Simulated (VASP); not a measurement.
Data:

```xyz
2
Lattice="0.0000 2.9671 2.9671 2.9671 0.0000 2.9671 2.9671 2.9671 0.0000" Properties=species:S:1:pos:R:3 pbc="T T T"
Eu     0.0000     0.0000     0.0000
S      2.9671     2.9671     2.9671
```

Level of theory: HSEsol screened hybrid, VASP's PBE PAW potentials (set 64) (plane waves; VASP 6.6.1). Settings: 520 eV cut-off, 6×6×6 Γ-centred mesh, Gaussian smearing of 0.050 eV, potentials Eu_2 S.

The 4f electrons are frozen in the core of the lanthanide potential, so 4f levels, which can set the real gap, and their magnetism are missing.

### Question
Give the stress tensor in GPa (positive for a compressed cell).

### Answer

```
-4.76   0.00   0.00
 0.00  -4.76   0.00
 0.00   0.00  -4.76
```
The pressure is its mean diagonal, -4.76 GPa.

The compound is EuS in the rock salt structure. This cell is one point of a volume scan, at 1.03 of the reference volume. The cell's shape comes from a PBE relaxation.
